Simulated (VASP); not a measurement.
Runs of VASP 6.6.1 on Nb2CS2. The cell holds a slab with vacuum, 5 atoms: a = 3.206 Å, b = 3.206 Å, c = 36.062 Å, α = 90.00°, β = 90.00°, γ = 120.00°. The cell was built by a generator and needn't be a form met in nature.

```tsv
cell	k mesh	gap on the mesh (eV)	largest force (eV/Å)	work function (eV)
P-3m1, 64.2 Å³/atom	12 × 12 × 1	none	0.04	-
strain along x +0.050, atoms relaxed	12 × 12 × 1	none	(a)	(b)
P-3m1, 64.02 Å³/atom	9 × 9 × 1	none	0.04	-
P-3m1, 64.02 Å³/atom	12 × 12 × 1	none	0.08	5.84
P-3m1, 59.37 Å³/atom	9 × 9 × 1	none	1.64	-
```

Alike in all rows: task single point; level PBE+D3(BJ); potentials or basis VASP PAW PBE potentials, release 64 (Nb_sv, C, S); no spin polarisation; cutoff (eV) 520; smearing gaussian 0.1 eV.

Q: Estimate the missing entries.

A: (a) 0.03; (b) 5.73.

A k mesh can miss the band edges, and the runs leave out spin-orbit coupling on Nb.

A gap of «none» marks a metal or a gap under the smearing width.

Time and hardware: 5 timed runs behind this (PBE+D3(BJ) single point; inputs of 5 atoms) took 2.7 to 14 min of wall time each (median 5.1 min), on one MPI rank of Intel Xeon 6975P-C (Granite Rapids) or Intel Xeon Platinum 8559C (Emerald Rapids). The hosts were shared, so the times are rough.
